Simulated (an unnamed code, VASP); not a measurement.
# TeMoS (2H-MoSTe bilayer, 2H (AA')): VASP beside the unnamed code, part 2 of 2

One calculation is typed for both programs; each brings its own data sets. How far apart do they land? Of the first pair: The structure shown is the start of the unnamed-code relaxation below; VASP solves that cell, so the two are compared at the walk's first step.

VASP 6.6.1 and the unnamed code.

So far: The structure; the unnamed code: relaxation, PBE with D3(BJ).

**3. VASP: single point, PBE with D3(BJ), start cell, pair 1**

Level of this step: PBE with D3(BJ), no spin polarisation; plane waves and PAW (Te, Mo_sv, S) (VASP).

The same cell, functional, mesh and smearing now go to VASP, with its own data sets.

Lines of VASP's logs that name or quote its potential files are left out.

Contents of INCAR:

```
SYSTEM = TeMoS
PREC = Accurate
ENCUT = 400
EDIFF = 1E-06
NELM = 120
ISMEAR = -1
SIGMA = 0.05
LREAL = .FALSE.
ALGO = Normal
GGA = PE
IVDW = 12
NBANDS = 32
LASPH = .TRUE.
LORBIT = 11
LWAVE = .FALSE.
LCHARG = .FALSE.
ISIF = 2
LDIPOL = .TRUE.
IDIPOL = 3
DIPOL = 0.5 0.5 0.502
LVHAR = .TRUE.
GGA_COMPAT = .FALSE.
EFERMI = MIDGAP
NELMDL = -8
KPAR = 2
```

Contents of POSCAR:

```
TeMoS
1.0
    3.3650000000      0.0000000000      0.0000000000
   -1.6825000000      2.9141750000      0.0000000000
    0.0000000000      0.0000000000     51.2487030000
Te Mo S
2 2 2
Direct
    0.3333334477      0.6666668954      0.4009857576
    0.0000000000      0.0000000000      0.5307324948
    0.0000000000      0.0000000000      0.4399495535
    0.3333334477      0.6666668954      0.5696962907
    0.3333334477      0.6666668954      0.4692675247
    0.0000000000      0.0000000000      0.5990142424
```

Contents of KPOINTS:

```
Automatic mesh
0
Gamma
12 12 1
0 0 0
```

Potentials, in the order of the species: Te, Mo_sv and S (PBE family, release 64).

Started as:

```console
mpirun -np 2 vasp_std
```

Numbers of over 12 decimals in the logs are rounded to 6 here.

What it wrote:

```text
[banner, memory and clock lines left out]
running    2 mpi-ranks, on    1 nodes
 distrk:  each k-point on    1 cores,    2 groups
 distr:  one band on    1 cores,    1 groups

 POSCAR found type information on POSCAR TeMoS
 POSCAR found :  3 types and       6 ions
 LDA part: xc-table for (Slater+PW92), standard interpolation
|                                                                             |
|           W    W    AA    RRRRR   N    N  II  N    N   GGGG   !!!           |
|           W    W   A  A   R    R  NN   N  II  NN   N  G    G  !!!           |
|           W    W  A    A  R    R  N N  N  II  N N  N  G       !!!           |
|           W WW W  AAAAAA  RRRRR   N  N N  II  N  N N  G  GGG   !            |
|           WW  WW  A    A  R   R   N   NN  II  N   NN  G    G                |
|           W    W  A    A  R    R  N    N  II  N    N   GGGG   !!!           |
|                                                                             |
|     One of the lattice vectors is very long (>50 A), but AMIN is rather     |
|     large. This can spoil convergence since charge sloshing might occur     |
|     along the long lattice vector. If problems with convergence are         |
|     observed, try to decrease AMIN to a smaller value (e.g. 0.01).          |
|     Note: This warning only applies if the self-consistency cycle is        |
|     used.                                                                   |
|                                                                             |

 POSCAR, INCAR and KPOINTS ok, starting setup
 FFT: planning ... GRIDC
 FFT: planning ... GRID_SOFT
 FFT: planning ... GRID
 WAVECAR not read
 entering main loop
       N       E                     dE             d eps       ncg     rms          rms(c)
DAV:   1     0.390746910320E+03    0.39075E+03   -0.21953E+04  1584   0.101E+03
DAV:   2    -0.339098325686E+01   -0.39414E+03   -0.38747E+03  1664   0.257E+02
DAV:   3    -0.405604381089E+02   -0.37169E+02   -0.36760E+02  1520   0.750E+01
DAV:   4    -0.417845605190E+02   -0.12241E+01   -0.12158E+01  1776   0.139E+01
DAV:   5    -0.418055994802E+02   -0.21039E-01   -0.21016E-01  1648   0.183E+00
DAV:   6    -0.418061768369E+02   -0.57736E-03   -0.57704E-03  1784   0.239E-01
DAV:   7    -0.418061873543E+02   -0.10517E-04   -0.10517E-04  1672   0.369E-02
DAV:   8    -0.418061877680E+02   -0.41367E-06   -0.41321E-06  1448   0.575E-03    0.243E+01
DAV:   9    -0.402425473548E+02    0.15636E+01   -0.15936E+01  1480   0.234E+01    0.125E+01
DAV:  10    -0.761962833914E+02   -0.35954E+02   -0.22961E+02  1912   0.427E+01    0.478E+01
DAV:  11    -0.530078158438E+02    0.23188E+02   -0.51413E+01  1528   0.159E+01    0.252E+01
DAV:  12    -0.420412599981E+02    0.10967E+02   -0.27271E+02  1912   0.282E+01    0.143E+01
DAV:  13    -0.399728963624E+02    0.20684E+01   -0.26916E+01  1432   0.134E+01    0.775E+00
DAV:  14    -0.396154458164E+02    0.35745E+00   -0.15674E+00  1488   0.445E+00    0.446E+00
[...]
DAV:  36    -0.393342049198E+02    0.20210E-03   -0.46024E-04  1544   0.112E-01    0.281E-01
DAV:  37    -0.393342183519E+02   -0.13432E-04   -0.37612E-04  1608   0.908E-02    0.239E-01
DAV:  38    -0.393341272661E+02    0.91086E-04   -0.10515E-04  1616   0.811E-02    0.216E-01
DAV:  39    -0.393341248871E+02    0.23789E-05   -0.42341E-05  1352   0.267E-02    0.210E-01
DAV:  40    -0.393341306051E+02   -0.57180E-05   -0.23248E-05  1424   0.219E-02    0.176E-01
DAV:  41    -0.393341757220E+02   -0.45117E-04   -0.39689E-05  1456   0.291E-02    0.135E-01
DAV:  42    -0.393341845437E+02   -0.88217E-05   -0.76460E-06  1312   0.130E-02    0.124E-01
DAV:  43    -0.393341839927E+02    0.55101E-06   -0.82634E-07   864   0.487E-03
   1 F= -.41781594E+02 E0= -.41777404E+02  d E =-.837877E-02
```

From OUTCAR (step 3):

```text
ion  position               nearest neighbor table
   1  0.333  0.667  0.401-   3 2.79   3 2.79   3 2.79
   2  0.000  0.000  0.531-   4 2.79   4 2.79   4 2.79
   3  0.000  0.000  0.440-   5 2.46   5 2.46   5 2.46   1 2.79   1 2.79   1 2.79
   4  0.333  0.667  0.570-   6 2.46   6 2.46   6 2.46   2 2.79   2 2.79   2 2.79
   5  0.333  0.667  0.469-   3 2.46   3 2.46   3 2.46
   6  0.000  0.000  0.599-   4 2.46   4 2.46   4 2.46

  LATTYP: Found a hexagonal cell.
 ALAT       =     3.3650000000
 C/A-ratio  =    15.2299265973

 Subroutine GETGRP returns: Found  6 space group operations
 (whereof  6 operations were pure point group operations)

The static configuration has the point symmetry C_3v.

 Found     19 irreducible k-points:

   k-points           NKPTS =     19   k-points in BZ     NKDIM =     19   number of bands    NBANDS=     32

   dimension x,y,z NGX =    24 NGY =   24 NGZ =  336
   dimension x,y,z NGXF=    48 NGYF=   48 NGZF=  672

   ENCUT  =  400.0 eV  29.40 Ry    5.42 a.u.   5.49  5.49 83.57*2*pi/ulx,y,z

   NELECT =      52.0000    total number of electrons

 k-points in reciprocal lattice and weights: Automatic mesh
   0.00000000  0.00000000  0.00000000       0.007
   0.08333333  0.00000000  0.00000000       0.042
   0.16666667  0.00000000  0.00000000       0.042
   0.25000000  0.00000000  0.00000000       0.042
   0.33333333  0.00000000  0.00000000       0.042
   0.41666667  0.00000000  0.00000000       0.042
   0.50000000  0.00000000  0.00000000       0.021
   0.08333333  0.08333333  0.00000000       0.042
   0.16666667  0.08333333  0.00000000       0.083
[...]
0.33333333  0.25000000  0.00000000       0.083
   0.33333333  0.33333333  0.00000000       0.014

 dipolmoment           0.000000      0.000000      0.125215 electrons x Angstroem

 average (electrostatic) potential at core
       1 -96.7606       2 -95.8755       3 -84.0347       4 -83.1809       5 -93.7538
       6 -92.8271

 E-fermi :  -1.3779

 k-point     1 :       0.0000    0.0000    0.0000
  band No.  band energies     occupation
    ...
     22      -3.0501      2.00000
     23      -2.1751      2.00000
     24      -2.1751      2.00000
     25      -1.9579      1.99998
     26      -1.4091      1.30260
     27       0.1490      0.00000
     28       0.1490      0.00000
     29       1.0782      0.00000
     30       1.0782      0.00000
     31       1.1719      0.00000
    ...

 k-point     2 :       0.0833    0.0000    0.0000
  band No.  band energies     occupation
    ...
     22      -3.1224      2.00000
     23      -2.3893      2.00000
     24      -2.2482      2.00000
     25      -2.0006      1.99999
     26      -1.4471      1.59963
     27       0.0728      0.00000
     28       0.1904      0.00000
     29       0.5362      0.00000
     30       0.9489      0.00000
     31       1.0413      0.00000
    ...

 k-point     3 :       0.1667    0.0000    0.0000
  band No.  band energies     occupation
    ...
     22      -3.2246      2.00000
     23      -2.8415      2.00000
     24      -2.3746      2.00000
     25      -2.3527      2.00000
     26      -1.6456      1.99059
     27      -0.5455      0.00000
     28       0.0940      0.00000
     29       0.1002      0.00000
     30       0.4630      0.00000
     31       0.9183      0.00000
    ...

 Edisp (eV)   -2.44741

  Total      -4.56267    -4.56267    -7.12492     0.00000     0.00000     0.00000
  in kB     -14.54609   -14.54608   -22.71470     0.00000     0.00000     0.00000
  external pressure =      -17.27 kB  Pullay stress =        0.00 kB

  energy-cutoff  :      400.00
  volume of cell :      502.55
      direct lattice vectors                 reciprocal lattice vectors
     3.365000000  0.000000000  0.000000000     0.297176820  0.171575146  0.000000000
    -1.682500000  2.914175000  0.000000000     0.000000000  0.343150291  0.000000000
     0.000000000  0.000000000 51.248703000     0.000000000  0.000000000  0.019512689

 POSITION                                       TOTAL-FORCE (eV/Angst)
 -----------------------------------------------------------------------------------
      0.00000      1.94278     20.55000        -0.000000     -0.000000      1.117408
      0.00000      0.00000     27.19935        -0.000000      0.000000      1.047611
      0.00000      0.00000     22.54684        -0.000000      0.000000     -0.414684
      0.00000      1.94278     29.19620         0.000000      0.000000     -0.357624
      0.00000      1.94278     24.04935        -0.000000     -0.000000     -0.639315
      0.00000      0.00000     30.69870        -0.000000      0.000000     -0.753397
 -----------------------------------------------------------------------------------
    total drift:                               -0.000000     -0.001773      0.001844

  FREE ENERGIE OF THE ION-ELECTRON SYSTEM (eV)
  ---------------------------------------------------
  free  energy   TOTEN  =       -41.7815936512 eV

  energy  without entropy=      -41.7732148851  energy(sigma->0) =      -41.77740427

 vacuum level on the upper side and lower side of the slab         4.432         2.123

 total charge
# of ion       s       p       d       tot
------------------------------------------
    1        1.390   1.957   0.061   3.408
    2        1.395   1.943   0.062   3.400
    3        2.254   6.157   3.874  12.286
    4        2.256   6.158   3.874  12.288
    5        1.358   2.312   0.000   3.670
    6        1.358   2.307   0.000   3.665
--------------------------------------------------
tot         10.011  20.834   7.871  38.717

[... 3 further parts left out ...]
```

This run has no spin polarisation, so a moment on Mo, if there is one, isn't seen. The gap is read on the k-mesh alone, so it is an upper bound where the band edges lie off the mesh.

**4. Side by side**

Known differences besides the potentials themselves: the unnamed code cuts the interaction across the vacuum, VASP repeats the sheet with a dipole correction (LDIPOL); the data sets hold 72 valence electrons in the unnamed code (on its default PAW (the set named soft_2) files) and 52 in VASP; the cutoff is 420 eV in the unnamed code and 400 eV in VASP. Total energies have different zeros and are not compared.

Forces (eV/Å; atoms numbered as in POSCAR):

```
atom       unnamed x, y, z          VASP x, y, z
 Te1   0.000, 0.000, 1.124   0.000, 0.000, 1.117
 Te2   0.000, 0.000, 1.051   0.000, 0.000, 1.048
 Mo3  0.000, 0.000, -0.417  0.000, 0.000, -0.415
 Mo4  0.000, 0.000, -0.361  0.000, 0.000, -0.358
  S5  0.000, 0.000, -0.641  0.000, 0.000, -0.639
  S6  0.000, 0.000, -0.755  0.000, 0.000, -0.753
```

The forces differ by 2.1 meV/Å r.m.s., which is 0.5 % of the r.m.s. force of 0.449 eV/Å (both taken over all components). VASP's last cycles still show a density residual of 1e-02, so its state may not be settled. Where the cell holds vacuum, a pressure given here is an average over it and none of the material.

**5. The unnamed code: relaxation, PBE with D3(BJ)**

This run makes the geometry at which the two programs are then compared.

The structure compared here is the end of the unnamed-code relaxation.

This is the run of step 2 again, met here at its other cell.

**6. VASP: single point, PBE with D3(BJ), relaxed cell, pair 2**

The same cell, functional, mesh and smearing now go to VASP, with its own data sets.

INCAR is that of step 3.

Contents of POSCAR:

```
TeMoS
1.0
    3.3239792299      0.0000000000      0.0000000000
   -1.6619896150      2.8786504547      0.0000000000
    0.0000000000      0.0000000000     51.2487031082
Te Mo S
2 2 2
Direct
    0.3333333333      0.6666666667      0.4042533390
    0.0000000000      0.0000000000      0.5299708915
    0.0000000000      0.0000000000      0.4415616299
    0.3333333333      0.6666666667      0.5673350266
    0.3333333333      0.6666666667      0.4704052232
    0.0000000000      0.0000000000      0.5961197398
```

KPOINTS is that of step 3.

Started as:

```console
mpirun -np 2 vasp_std
```

What it wrote:

```text
[banner, memory and clock lines left out]
running    2 mpi-ranks, on    1 nodes
[...]
LDA part: xc-table for (Slater+PW92), standard interpolation
 [... a notice as in an earlier step ...]

 POSCAR, INCAR and KPOINTS ok, starting setup
[...]
entering main loop
       N       E                     dE             d eps       ncg     rms          rms(c)
DAV:   1     0.375399045595E+03    0.37540E+03   -0.22375E+04  1648   0.101E+03
DAV:   2    -0.652839963644E+01   -0.38193E+03   -0.37452E+03  1680   0.258E+02
DAV:   3    -0.406041410869E+02   -0.34076E+02   -0.33656E+02  1520   0.728E+01
DAV:   4    -0.416470143218E+02   -0.10429E+01   -0.10358E+01  1728   0.132E+01
[...]
DAV:  36    -0.393861172229E+02   -0.21605E-04   -0.10190E-05  1376   0.251E-02    0.110E-02
DAV:  37    -0.393861196540E+02   -0.24311E-05   -0.26990E-06  1192   0.865E-03    0.101E-02
DAV:  38    -0.393861205439E+02   -0.88985E-06   -0.49478E-07  1064   0.485E-03
   1 F= -.41955107E+02 E0= -.41952291E+02  d E =-.563209E-02
```

OUTCAR, selected parts (step 6):

```text
 Edisp (eV)   -2.56899

  Total      -0.23707    -0.23707    -0.20083     0.00000     0.00000    -0.00000
  in kB      -0.77456    -0.77456    -0.65617     0.00000     0.00000    -0.00000
  external pressure =       -0.74 kB  Pullay stress =        0.00 kB

 POSITION                                       TOTAL-FORCE (eV/Angst)
 -----------------------------------------------------------------------------------
     -0.00000      1.91910     20.71746        -0.000000     -0.000000     -0.010401
      0.00000      0.00000     27.16032         0.000000     -0.000000     -0.009036
      0.00000      0.00000     22.62946         0.000000     -0.000000      0.010694
     -0.00000      1.91910     29.07518        -0.000000     -0.000000      0.007505
     -0.00000      1.91910     24.10766         0.000000      0.000000     -0.001710
      0.00000      0.00000     30.55036         0.000000     -0.000000      0.002947
 -----------------------------------------------------------------------------------
    total drift:                                0.000000     -0.000000      0.000900

  FREE ENERGIE OF THE ION-ELECTRON SYSTEM (eV)
  ---------------------------------------------------
  free  energy   TOTEN  =       -41.9551068784 eV

  energy  without entropy=      -41.9494747891  energy(sigma->0) =      -41.95229083

[... 1 part as in an earlier step ...]

[... 2 further parts left out ...]
[key lines of the parts left out:]
E-fermi :  -1.2273
```

**7. Side by side**

What differs besides the data sets and the points named for the pairs above, as far as they apply: the data sets hold 72 valence electrons in the unnamed code (on its default PAW (the set named soft_2) files) and 52 in VASP. Total energies have different zeros and are not compared.

The two programs side by side:

```
              quantity  unnamed  VASP  difference
gap on the k mesh (eV)   0.184  0.200      -0.017
```

The largest component of a force difference here is 9 meV/Å. A gap on the mesh is an upper bound, since the band edges may lie between its points. Where the cell holds vacuum, a pressure given here is an average over it and none of the material.

**8. Results**

```
r.m.s. force difference (single point, PBE with D3(BJ), start cell, pair 1)           : 0.46 % of the r.m.s. force
difference in gap on the k mesh (single point, PBE with D3(BJ), relaxed cell, pair 2) : -0.017 eV
```

The difference in gap on the k mesh is -0.017 eV (single point, PBE with D3(BJ), relaxed cell, pair 2), within the 0.08 eV picked in this series as the mark of a large difference. The data sets hold unlike numbers of valence electrons (72 in the unnamed code and 52 in VASP), so part of the differences may come from the potentials. Such differences can come from data sets, numerical settings and the points named under the comparisons, not from the functional's error against experiment.

[Lines on the potential files, build, host, timing and source positions are cut from VASP's logs without a mark.]

[Logs are printed without paths, hosts, clocks, repeated set-up lines and the standing remarks that a program may print on its own settings, such as how far it seeks lower states.]

[Hosts, paths, dates, database ids (printed as entryN), source tags and the programs' standing remarks are cut or masked in the printed files.]

[VASP runs that did not converge can be left out without a line of their own.]
